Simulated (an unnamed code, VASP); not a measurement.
# CsPbCl3: VASP beside the unnamed code, part 2 of 2

Aim: how closely do two programs agree when they are given the same cell, functional and k mesh? The cell is generated by rule, not measured, and may not be a known phase. The cell is taken from a series of runs on this material, whose earlier steps may have relaxed, scaled, displaced or heated it; both programs get it as it stands.

VASP 6.6.1 and the unnamed code.

So far: The structure; the unnamed code: relaxation of cell and atoms, PBEsol.

### Step 3. VASP: relaxation of cell and atoms, PBEsol

Level of this step: PBEsol; plane waves and PAW (Cs_sv, Pb_d, Cl); invented cell (VASP).

The same cell, functional and mesh now go to VASP, with its own data sets.

Lines of VASP's logs that name or quote its potential files are left out.

INCAR reads:

```
SYSTEM = CsPbCl3
PREC = Accurate
ENCUT = 500
EDIFF = 1E-07
NELM = 120
ISMEAR = 0
SIGMA = 0.01
LREAL = .FALSE.
ALGO = Normal
GGA = PS
NBANDS = 54
LORBIT = 11
LWAVE = .FALSE.
LCHARG = .FALSE.
ISIF = 3
IBRION = 2
NSW = 80
EDIFFG = -0.005
LASPH = .TRUE.
GGA_COMPAT = .FALSE.
NELMIN = 4
EFERMI = MIDGAP
KPAR = 2
```

POSCAR reads:

```
CsPbCl3
1.0
   -3.9084650000      5.5331970000      3.9977450000
    3.9084650000     -5.5331970000      3.9977450000
    3.9084650000      5.5331970000     -3.9977450000
Cs Pb Cl
2 2 6
Direct
    0.7616665771      0.0116666222      0.7499999548
    0.2383335480      0.9883335931      0.2499999548
    0.0000000626      0.5000001076      0.4999999548
    0.5000000626      0.5000001076      0.9999999548
    0.6686954146      0.4186954597      0.2499999548
    0.3313047105      0.5813047556      0.7499999548
    0.7954882315      0.5000001076      0.7954881238
    0.2045118936      0.5000001076      0.2045117859
    0.7954882315      0.0000001076      0.2954881238
    0.2045118936      0.0000001076      0.7045117859
```

KPOINTS reads:

```
Automatic mesh
0
Gamma
6 6 6
0 0 0
```

The projector-augmented-wave data sets are Cs_sv, Pb_d and Cl (PBE family, release 64).

Command:

```console
mpirun -np 2 vasp_std
```

Numbers of over 12 decimals in the logs are rounded to 6 here.

The program printed:

```text
[banner, memory and clock lines left out]
running    2 mpi-ranks, on    1 nodes
 distrk:  each k-point on    1 cores,    2 groups
 distr:  one band on    1 cores,    1 groups

 POSCAR found type information on POSCAR CsPbCl
 POSCAR found :  3 types and      10 ions
|                                                                             |
|               ----> ADVICE to this user running VASP <----                  |
|                                                                             |
|     You enforced a specific xc type in the INCAR file but a different       |
|     [... a line on the potential file left out ...]
|     I HOPE YOU KNOW WHAT YOU ARE DOING!                                     |
|                                                                             |

 LDA part: xc-table for (Slater+PW92), standard interpolation
 POSCAR, INCAR and KPOINTS ok, starting setup
 FFT: planning ... GRIDC
 FFT: planning ... GRID_SOFT
 FFT: planning ... GRID
 WAVECAR not read
 entering main loop
       N       E                     dE             d eps       ncg     rms          rms(c)
DAV:   1     0.864374910494E+03    0.86437E+03   -0.37375E+04  4992   0.144E+03
DAV:   2     0.983331992076E+02   -0.76604E+03   -0.73444E+03  5826   0.350E+02
DAV:   3    -0.324818474051E+02   -0.13082E+03   -0.12883E+03  6532   0.165E+02
DAV:   4    -0.381535709590E+02   -0.56717E+01   -0.56504E+01  6360   0.414E+01
DAV:   5    -0.384051438165E+02   -0.25157E+00   -0.25141E+00  6734   0.802E+00    0.721E+00
DAV:   6    -0.369426972797E+02    0.14624E+01   -0.27501E+00  7066   0.143E+01    0.460E+00
DAV:   7    -0.368808521327E+02    0.61845E-01   -0.12193E+00  7686   0.514E+00    0.225E+00
DAV:   8    -0.369028873678E+02   -0.22035E-01   -0.17628E-01  7694   0.250E+00    0.418E-01
DAV:   9    -0.369008685473E+02    0.20188E-02   -0.31261E-02  7740   0.116E+00    0.169E-01
DAV:  10    -0.369018261907E+02   -0.95764E-03   -0.37491E-03  6070   0.243E-01    0.960E-02
DAV:  11    -0.369023070370E+02   -0.48085E-03   -0.58640E-04  6964   0.150E-01    0.202E-02
DAV:  12    -0.369023327871E+02   -0.25750E-04   -0.77298E-05  7888   0.494E-02    0.795E-03
DAV:  13    -0.369023372521E+02   -0.44649E-05   -0.12037E-05  5778   0.134E-02    0.370E-03
DAV:  14    -0.369023371947E+02    0.57316E-07   -0.60445E-07  5750   0.418E-03
   1 F= -.36902337E+02 E0= -.36902337E+02  d E =-.369023E+02
 curvature:   0.00 expect dE= 0.000E+00 dE for cont linesearch  0.000E+00
 trial: gam= 0.00000 g(F)=  0.403E-05 g(S)=  0.694E-04 ort = 0.000E+00 (trialstep = 0.100E+01)
 search vector abs. value=  0.734E-04
 bond charge predicted
       N       E                     dE             d eps       ncg     rms          rms(c)
DAV:   1    -0.369030691468E+02   -0.73189E-03   -0.18957E-02  6952   0.102E+00    0.150E-01
DAV:   2    -0.369024656452E+02    0.60350E-03   -0.13149E-03  6884   0.252E-01    0.495E-02
DAV:   3    -0.369023733891E+02    0.92256E-04   -0.34057E-04  6816   0.131E-01    0.234E-02
DAV:   4    -0.369023749358E+02   -0.15467E-05   -0.13772E-05  7730   0.224E-02    0.124E-02
DAV:   5    -0.369023776290E+02   -0.26932E-05   -0.29738E-06  6688   0.115E-02    0.380E-03
DAV:   6    -0.369023788327E+02   -0.12037E-05   -0.30798E-07  4754   0.318E-03    0.654E-04
DAV:   7    -0.369023789647E+02   -0.13193E-06   -0.29564E-08  3320   0.137E-03    0.252E-04
DAV:   8    -0.369023788870E+02    0.77625E-07   -0.12852E-08  3306   0.970E-04
   2 F= -.36902379E+02 E0= -.36902379E+02  d E =-.416923E-04
 trial-energy change:   -0.000042  1 .order   -0.000044   -0.000073   -0.000015
 step:   1.3982(harm=  1.2556)  dis= 0.00030  next Energy=   -36.902382 (dE=-0.445E-04)
 reached required accuracy - stopping structural energy minimisation
```

OUTCAR, selected parts (step 3):

```text
ion  position               nearest neighbor table
   1  0.762  0.012  0.750-
   2  0.238  0.988  0.250-
   3  0.000  0.500  0.500-   8 2.84  10 2.84   9 2.84   7 2.84   6 2.84   5 2.84
   4  0.500  0.500  1.000-   7 2.84   9 2.84  10 2.84   8 2.84   5 2.84   6 2.84
   5  0.669  0.419  0.250-   4 2.84   3 2.84
   6  0.331  0.581  0.750-   3 2.84   4 2.84
   7  0.795  0.500  0.795-   4 2.84   3 2.84
   8  0.205  0.500  0.205-   3 2.84   4 2.84
   9  0.795  0.000  0.295-   4 2.84   3 2.84
  10  0.205  0.000  0.705-   3 2.84   4 2.84

  LATTYP: Found a body centered orthorhombic cell.
 ALAT       =     7.8169300000
 B/A-ratio  =     1.0228427273
 C/A-ratio  =     1.4156956759

 Subroutine GETGRP returns: Found  8 space group operations
 (whereof  4 operations were pure point group operations)

The static configuration has the point symmetry C_2h.
 The point group associated with its full space group is D_2h.

 Found     46 irreducible k-points:

   k-points           NKPTS =     46   k-points in BZ     NKDIM =     46   number of bands    NBANDS=     54

   dimension x,y,z NGX =    60 NGY =   60 NGZ =   60
   dimension x,y,z NGXF=   120 NGYF=  120 NGZF=  120

   ENCUT  =  500.0 eV  36.75 Ry    6.06 a.u.  14.34 14.34 14.34*2*pi/ulx,y,z

   NELECT =      88.0000    total number of electrons

 k-points in reciprocal lattice and weights: Automatic mesh
   0.00000000  0.00000000  0.00000000       0.005
   0.16666667  0.00000000 -0.00000000       0.019
   0.33333333  0.00000000 -0.00000000       0.019
   0.50000000 -0.00000000  0.00000000       0.009
   0.00000000  0.16666667 -0.00000000       0.019
   0.16666667  0.16666667 -0.00000000       0.037
   0.33333333  0.16666667 -0.00000000       0.037
   0.50000000  0.16666667  0.00000000       0.037
  -0.33333333  0.16666667  0.00000000       0.037
[...]
-0.33333333 -0.33333333  0.33333333       0.009
   0.50000000  0.50000000  0.50000000       0.005

 average (electrostatic) potential at core
       1 -48.7039       2 -48.7039       3 -95.2113       4 -95.2113       5 -93.4995
       6 -93.4995       7 -93.5481       8 -93.5481       9 -93.5481      10 -93.5481

 E-fermi :   2.4769

 k-point     1 :       0.0000    0.0000    0.0000
  band No.  band energies     occupation
    ...
     40      -0.6838      2.00000
     41      -0.6014      2.00000
     42      -0.5576      2.00000
     43      -0.4868      2.00000
     44       1.3744      2.00000
     45       3.5794      0.00000
     46       3.6133      0.00000
     47       3.6787      0.00000
     48       5.2993      0.00000
     49       6.2342      0.00000
    ...

 k-point     2 :       0.1667    0.0000   -0.0000
  band No.  band energies     occupation
    ...
     40      -0.6886      2.00000
     41      -0.6065      2.00000
     42      -0.5726      2.00000
     43      -0.4617      2.00000
     44       1.0125      2.00000
     45       3.8090      0.00000
     46       3.8868      0.00000
     47       3.9981      0.00000
     48       5.4949      0.00000
     49       6.3118      0.00000
    ...

 k-point     3 :       0.3333    0.0000   -0.0000
  band No.  band energies     occupation
    ...
     40      -0.6967      2.00000
     41      -0.6445      2.00000
     42      -0.6012      2.00000
     43      -0.4335      2.00000
     44       0.3097      2.00000
     45       4.4079      0.00000
     46       4.4910      0.00000
     47       4.7412      0.00000
     48       5.8657      0.00000
     49       6.0028      0.00000
    ...

  Total       -0.0192792     -0.0155272      0.0031225      0.0000000      0.0000000      0.0000000
  in kB       -0.0894074     -0.0720076      0.0144805      0.0000000      0.0000000      0.0000000
  external PRESSURE =      -0.0489782 kB  Pullay stress =       0.0000000 kB

  energy-cutoff  :      500.00
  volume of cell :      345.48
      direct lattice vectors                 reciprocal lattice vectors
    -3.907088168  5.531137624  3.996670892     0.000000000  0.090397317  0.125104121
     3.907088168 -5.531137624  3.996670892     0.127972541  0.000000000  0.125104121
     3.907088168  5.531137624 -3.996670892     0.127972541  0.090397317  0.000000000

 POSITION                                       TOTAL-FORCE (eV/Angst)
 -----------------------------------------------------------------------------------
     -0.00000      8.29671      0.09318        -0.000000     -0.000000     -0.002137
      3.90709     -2.76557      3.90349        -0.000000     -0.000000      0.002137
      3.90709     -0.00000      0.00000        -0.000000     -0.000000     -0.000000
      3.90709      5.53114      0.00000        -0.000000     -0.000000     -0.000000
     -0.00000      2.76557      3.34699         0.000000      0.000000      0.003154
      3.90709      2.76557      0.64968        -0.000000     -0.000000     -0.003154
      1.95354      6.03419      1.99834        -0.000000     -0.002558      0.000000
      1.95354     -0.50305      1.99834        -0.000000      0.002558     -0.000000
     -1.95354      6.03419      1.99834        -0.000000     -0.002558     -0.000000
      1.95354      5.02808     -1.99833         0.000000      0.002558     -0.000000
 -----------------------------------------------------------------------------------
    total drift:                               -0.000063     -0.001843     -0.003866

  FREE ENERGIE OF THE ION-ELECTRON SYSTEM (eV)
  ---------------------------------------------------
  free  energy   TOTEN  =       -36.9023788870 eV

  energy  without entropy=      -36.9023788870  energy(sigma->0) =      -36.90237889

 reached required accuracy - stopping structural energy minimisation

 total charge
# of ion       s       p       d       tot
------------------------------------------
    1        1.843   4.700   0.021   6.564
    2        1.843   4.700   0.021   6.564
    3        1.506   0.429   9.854  11.789
    4        1.506   0.429   9.854  11.789
    5        1.590   3.499   0.000   5.089
    6        1.590   3.499   0.000   5.089
    7        1.590   3.500   0.000   5.090
    8        1.590   3.500   0.000   5.090
    9        1.590   3.500   0.000   5.090
   10        1.590   3.500   0.000   5.090
--------------------------------------------------
tot         16.235  31.257  19.750  67.243

[... 3 further parts left out ...]
```

### Step 4. Differences

Known differences besides the potentials themselves: fixed occupations in the unnamed code, narrow Gaussian smearing in VASP; the cutoff is 420 eV in the unnamed code and 500 eV in VASP; the unnamed code makes its cores anew for this functional, VASP keeps those of its PBE data sets; the unnamed code adds a Pulay correction to the stress that steers its cell, VASP none. Total energies have different zeros and are not compared.

Compared:

```tsv
quantity	unnamed code	VASP	difference
volume (Å³)	345.84	345.48	+0.10 %
edge a after relaxation, in the typed setting (Å)	7.866	7.863	+0.04 %
```

### Step 5. What came out

```yaml
difference_in_volume_relaxation_of_cell_and_atoms_pbesol: 0.10 %
```

What this shows: The difference in volume is 0.10 % (relaxation of cell and atoms, PBEsol), within the 1.2 % picked in this series as the mark of a large difference, as far as the stopping tolerances let one tell. Such differences can come from data sets, numerical settings and the points named under the comparisons, not from the functional's error against experiment.

[Lines on the potential files, build, host, timing and source positions are cut from VASP's logs without a mark.]

[Logs are printed without paths, hosts, clocks, repeated set-up lines and the standing remarks that a program may print on its own settings, such as how far it seeks lower states.]

[Hosts, paths, dates, database ids (printed as entryN), source tags and the programs' standing remarks are cut or masked in the printed files.]

[VASP runs that did not converge can be left out without a line of their own.]
